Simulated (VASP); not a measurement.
# Ta2SiN2 (R-3m) in VASP: relaxation of cell and atoms with PBE

Aim: the relaxation of cell and atoms of Ta2SiN2 with PBE.

All numbers are computed with VASP 6.6.1; they aren't measurements. Logs are shortened: lines on timing, memory, paths and dates and some standing lists are left out, and cuts for length are marked.

**1. Starting point**

It takes space group R-3m (No. 166, trigonal). Conventional cell: a = 2.924 Å, b = 2.924 Å, c = 24.066 Å, α = 90.00°, β = 90.00°, γ = 120.00°. Around Ta (site symmetry 3m) lie 3 N at 2.50 Å and 3 Ta at 2.83 Å. Around Si (site symmetry -3m) lie 6 N at 1.97 Å. Around N (site symmetry 3m) lie 3 Si at 1.97 Å.

The cell was built by a generator and needn't be a form met in nature.

**2. Relaxation of cell and atoms, PBE**

Input file INCAR:

```
PREC = Normal
ENCUT = 520
EDIFF = 1E-4
ISMEAR = 0
SIGMA = 0.15
LREAL = F
LASPH = T
NELM = 60
ALGO = Fast
ISIF = 3
LWAVE = F
LCHARG = F
GGA = PE
IBRION = 2
NSW = 24
EDIFFG = -0.08
```

Input file KPOINTS:

```
regular mesh
0
Gamma
  5 5 5
```

Input file POSCAR:

```
Ta2SiN2
1.0
    1.4617593000      0.8439471200      8.0219034500
   -1.4617593000      0.8439471200      8.0219034500
    0.0000000000     -1.6878942500      8.0219034500
Ta Si N
2 1 2
Direct
    0.2139499900      0.2139499900      0.2139499900
    0.7860500100      0.7860500100      0.7860500100
    0.0000000000      0.0000000000      0.0000000000
    0.3758899900      0.3758899900      0.3758899900
    0.6241100100      0.6241100100      0.6241100100
```

Potentials or basis: VASP PAW PBE potentials, release 64 (Ta_pv, Si, N).

On the command line:

```console
cat potpaw_PBE.64/Ta_pv/POTCAR potpaw_PBE.64/Si/POTCAR potpaw_PBE.64/N/POTCAR > POTCAR
mpirun -np 1 vasp_std > vasp.out
```

OUTCAR:

```text
PREC = Normal
   ENCUT = 520
   EDIFF = 1E-4
   ISMEAR = 0
   LREAL = F
   LASPH = T
   NELM = 60
   ISIF = 3
   GGA = PE
   IBRION = 2
   NSW = 24
   EDIFFG = -0.08

 ion  position               nearest neighbor table
   1  0.214  0.214  0.214-   5 2.50   5 2.50   5 2.50   2 2.83   2 2.83   2 2.83   3 3.33   3 3.33
                             3 3.33
   2  0.786  0.786  0.786-   4 2.50   4 2.50   4 2.50   1 2.83   1 2.83   1 2.83   3 3.33   3 3.33
                             3 3.33
   3  0.000  0.000  0.000-   5 1.97   4 1.97   5 1.97   5 1.97   4 1.97   4 1.97   1 3.33   2 3.33
                             1 3.33   2 3.33   1 3.33   2 3.33
   4  0.376  0.376  0.376-   3 1.97   3 1.97   3 1.97   2 2.50   2 2.50   2 2.50
   5  0.624  0.624  0.624-   3 1.97   3 1.97   3 1.97   1 2.50   1 2.50   1 2.50

  LATTYP: Found a trigonal (rhomboedric) cell.
 ALAT       =     8.1975558524
 COS(alpha) =     0.9364064665

  Lattice vectors:

 A1 = (   1.4617593000,   0.8439471200,   8.0219034500)
 A2 = (  -1.4617593000,   0.8439471200,   8.0219034500)
 A3 = (   0.0000000000,  -1.6878942500,   8.0219034500)

Analysis of symmetry for initial positions (statically):
=====================================================================
 Subroutine PRICEL returns:
 Original cell was already a primitive cell.

 Routine SETGRP: Setting up the symmetry group for a
 trigonal (rhombohedral) supercell.

 Subroutine GETGRP returns: Found 12 space group operations
 (whereof 12 operations were pure point group operations)
 out of a pool of 12 trial point group operations.

The static configuration has the point symmetry D_3d.

Analysis of symmetry for dynamics (positions and initial velocities):
=====================================================================
 Subroutine PRICEL returns:
 Original cell was already a primitive cell.

 Routine SETGRP: Setting up the symmetry group for a
 trigonal (rhombohedral) supercell.

 Subroutine GETGRP returns: Found 12 space group operations
 (whereof 12 operations were pure point group operations)
 out of a pool of 12 trial point group operations.

The dynamic configuration has the point symmetry D_3d.

 Subroutine INISYM returns: Found 12 space group operations
 (whereof 12 operations are pure point group operations),
 and found     1 'primitive' translations

----------------------------------------------------------------------------------------

                                     Primitive cell

  volume of cell :      59.3772

  direct lattice vectors                    reciprocal lattice vectors
     1.461759300  0.843947120  8.021903450     0.342053579  0.197484726  0.041552898
    -1.461759300  0.843947120  8.021903450    -0.342053579  0.197484726  0.041552898
     0.000000000 -1.687894250  8.021903450     0.000000000 -0.394969453  0.041552898

  length of vectors
     8.197555852  8.197555852  8.197555853     0.397149230  0.397149230  0.397149231

  position of ions in fractional coordinates (direct lattice)
     0.213949990  0.213949990  0.213949990
     0.786050010  0.786050010  0.786050010
     0.000000000  0.000000000  0.000000000
     0.375889990  0.375889990  0.375889990
     0.624110010  0.624110010  0.624110010

  ion indices of the primitive-cell ions
   primitive index   ion index
                 1           1
                 2           2
                 3           3
                 4           4
                 5           5

----------------------------------------------------------------------------------------

 KPOINTS: regular mesh

Automatic generation of k-mesh.
 Grid dimensions read from file:
 generate k-points for:    5    5    5

 Generating k-lattice:

  Cartesian coordinates                     Fractional coordinates (reciprocal lattice)
     0.068410716  0.039496945  0.008310580     0.200000000 -0.000000000  0.000000000
    -0.068410716  0.039496945  0.008310580    -0.000000000  0.200000000  0.000000000
     0.000000000 -0.078993891  0.008310580     0.000000000  0.000000000  0.200000000

  Length of vectors
     0.079429846  0.079429846  0.079429846

  Shift w.r.t. Gamma in fractional coordinates (k-lattice)
     0.000000000  0.000000000  0.000000000

 Subroutine IBZKPT returns following result:
 ===========================================

 Found     19 irreducible k-points:

 Following reciprocal coordinates:
            Coordinates               Weight
  0.000000  0.000000  0.000000      1.000000
  0.200000  0.000000 -0.000000      6.000000
  0.400000  0.000000  0.000000      6.000000
  0.200000  0.200000 -0.000000      6.000000
  0.400000  0.200000  0.000000     12.000000
 -0.400000  0.200000  0.000000     12.000000
[... 11 lines left out ...]
  0.400000  0.400000  0.400000      2.000000
 -0.400000  0.400000  0.400000      6.000000
   k-points           NKPTS =     19   k-points in BZ     NKDIM =     19   number of bands    NBANDS=     22
   number of dos      NEDOS =    301   number of ions     NIONS =      5
   total plane-waves  NPLWV = 110592
   dimension x,y,z NGX =    48 NGY =   48 NGZ =   48
   dimension x,y,z NGXF=    96 NGYF=   96 NGZF=   96
   ions per type =               2   1   2
   NGX,Y,Z   is equivalent  to a cutoff of   9.73,  9.73,  9.73 a.u.
   NGXF,Y,Z  is equivalent  to a cutoff of  19.47, 19.47, 19.47 a.u.
 SYSTEM =  unknown system
   PREC   = normal    normal or accurate (medium, high low for compatibility)
   ISTART =      0    job   : 0-new  1-cont  2-samecut
   ICHARG =      2    charge: 1-file 2-atom 10-const
   ISPIN  =      1    spin polarized calculation?
   LNONCOLLINEAR =      F non collinear calculations
   LSORBIT =      F    spin-orbit coupling
   LASPH  =      T    aspherical Exc in radial PAW
   ENCUT  =  520.0 eV  38.22 Ry    6.18 a.u.  15.24 15.24 15.24*2*pi/ulx,y,z
   NELM   =     60;   NELMIN=  2; NELMDL= -5     # of ELM steps
   EDIFF  = 0.1E-03   stopping-criterion for ELM
   LREAL  =      F    real-space projection
   EDIFFG = -.8E-01   stopping-criterion for IOM
   NSW    =     24    number of steps for IOM
   IBRION =      2    ionic relax: 0-MD 1-quasi-New 2-CG
   NFREE  =      1    steps in history (QN), initial steepest desc. (CG)
   ISIF   =      3    stress and relaxation
   ISYM   =      2    0-nonsym 1-usesym 2-fastsym
   POTIM  = 0.5000    time-step for ionic-motion
   TEBEG  =    0.0;   TEEND  =   0.0 temperature during run
   PSTRESS=    0.0 pullay stress
   NELECT =      36.0000    total number of electrons
   NUPDOWN=      -1.0000    fix difference up-down
   EMIN   =  10.00;   EMAX   =-10.00  energy-range for DOS
   EFERMI =   0.00;   METHOD = LEGACY
   ISMEAR =     0;   SIGMA  =   0.15  broadening in eV -4-tet -1-fermi 0-gaus
   EFERMI_NEDOS =   21; number of points for ismear=-14 and -15
   IALGO  =     68    algorithm
   IMIX   =      4    mixing-type and parameters
     AMIX     =   0.40;   BMIX     =  1.00
     AMIX_MAG =   1.60;   BMIX_MAG =  1.00
  volume/ion in A,a.u.               =      11.88        80.14
  Fermi-wavevector in a.u.,A,eV,Ry     =   1.385593  2.618391 26.121396  1.919868
  Thomas-Fermi vector in A             =   2.509989
   LORBIT       =      0    0 simple, 1 ext, 2 COOP (PROOUT), +10 PAW based schemes
   GGA     = PE    functional components
   LHFCALC =     F    Hartree Fock is set to
   AEXX    =    0.0000 exact exchange contribution
   IVDW    =     0    specifies the selected vdW correction
   LEPSILON=     F    determine dielectric tensor
   LRPA    =     F    only Hartree local field effects (RPA)
 conjugate gradient relaxation of ions
 non-spin polarized calculation
 RMM-DIIS sequential band-by-band and
 Gauss-broadening in eV      SIGMA  =   0.15
  energy-cutoff  :      520.00
  volume of cell :       59.38
 maximum number of plane-waves:      1638
   NGX = 31   NGY = 31   NGZ = 31

--------------------------------------- Ionic step        1  -------------------------------------------

 number of electron      35.9999997 magnetization

 Free energy of the ion-electron system (eV)
  ---------------------------------------------------
  ext. energy  EPLUGINS =         0.00000000
  ---------------------------------------------------
  free energy    TOTEN  =       -47.02385881 eV

  energy without entropy =      -46.99716063  energy(sigma->0) =      -47.01050972

------------------------ aborting loop because EDIFF is reached ----------------------------------------

  FORCE on cell =-STRESS in cart. coord.  units (eV):
  Direction    XX          YY          ZZ          XY          YZ          ZX
  --------------------------------------------------------------------------------------
  -------------------------------------------------------------------------------------
  Total       -4.5222694     -4.5222694     -0.8096191      0.0000000      0.0000000      0.0000000
  in kB     -122.0245537   -122.0245531    -21.8459811      0.0000000      0.0000000      0.0000000
  external PRESSURE =     -88.6316959 kB  Pullay stress =       0.0000000 kB
[... 258 lines left out ...]
  energy  without entropy=      -47.7844369432  energy(sigma->0) =      -47.79073285

--------------------------------------- Ionic step        8  -------------------------------------------

 number of electron      35.9999999 magnetization

 Free energy of the ion-electron system (eV)
  ---------------------------------------------------
  ext. energy  EPLUGINS =         0.00000000
  ---------------------------------------------------
  free energy    TOTEN  =       -47.79791611 eV

  energy without entropy =      -47.78558388  energy(sigma->0) =      -47.79174999

 E-fermi :   9.2694     XC(G=0): -12.9218

 val. band max:        9.2518638664   @ k =  -0.2000   0.2000   0.0000
 cond. band min:       9.4081802638   @ k =  -0.4000   0.4000   0.4000
 fundamental gap:      0.1563163974
 Fermi energy:         9.2693882101

 k-point     1 :       0.0000    0.0000    0.0000
  band No.  band energies     occupation
      1     -25.7853      2.00000
      2     -25.3342      2.00000
      3     -24.7990      2.00000
      4     -24.7990      2.00000
      5     -24.7530      2.00000
      6     -24.7530      2.00000
[... 496 lines left out ...]
  FREE ENERGIE OF THE ION-ELECTRON SYSTEM (eV)
  ---------------------------------------------------
  free  energy   TOTEN  =       -47.7979161103 eV

  energy  without entropy=      -47.7855838796  energy(sigma->0) =      -47.79174999

 reached required accuracy - stopping structural energy minimisation
```

Run time: 4.2 min. Hardware: 1 thread of Intel Xeon Platinum 8375C at 2.90GHz (Ice Lake), shared host; peak memory 0.36 GiB.

Results:

```yaml
Free_energy: -47.7979 eV
Relaxed_volume: 11.24 Å³/atom
Relaxed_cell: a = 8.123 Å, b = 8.123 Å, c = 8.123 Å, α = 20.25°, β = 20.25°, γ = 20.25°
Space_group_after_relaxing_to_0.05_Å: R-3m (No. 166)
Energy_gained_by_relaxing: 154.8 meV/atom
Ionic_steps: 8
Pressure_after_relaxing: 0.4 GPa
Largest_force_after_relaxing: 0.042 eV/Å
Band_gap_on_the_k_mesh: none (metal or under the smearing width)
```

Forces on the atoms (eV/Å):
```
Ta   0.000  0.000  0.009
Ta   0.000  0.000 -0.009
Si   0.000  0.000  0.000
N    0.000  0.000 -0.042
N    0.000  0.000  0.042
```

The path:
```csv
step,energy change (eV),largest force (eV/Å),pressure (GPa),volume (Å³)
1,0.0000,4.4305,-8.86,59.38
2,-0.4377,2.3928,14.67,53.88
3,-0.7653,0.2586,1.48,55.94
4,-0.7651,0.3100,1.03,56.01
5,-0.7708,0.0286,-1.71,56.61
6,-0.7726,0.1339,-1.06,56.41
7,-0.7732,0.1005,1.02,56.02
8,-0.7741,0.0421,0.39,56.18
```

Final structure:
```xyz
5
Lattice="1.4279 0.8244 7.9542 -1.4279 0.8244 7.9542 0.0000 -1.6488 7.9542" Properties=species:S:1:pos:R:3 pbc="T T T"
Ta    0.0000    0.0000    5.2455
Ta    0.0000    0.0000   18.6171
Si    0.0000    0.0000    0.0000
N     0.0000    0.0000    8.9836
N     0.0000    0.0000   14.8789
```

Caveat: the k mesh is coarse (spacing up to 0.50 Å⁻¹), so the values aren't converged; the relaxation stopped at a loose force limit of 0.08 eV/Å, so its end isn't a converged minimum. The run has no spin-orbit coupling, so splittings on Ta are missing.
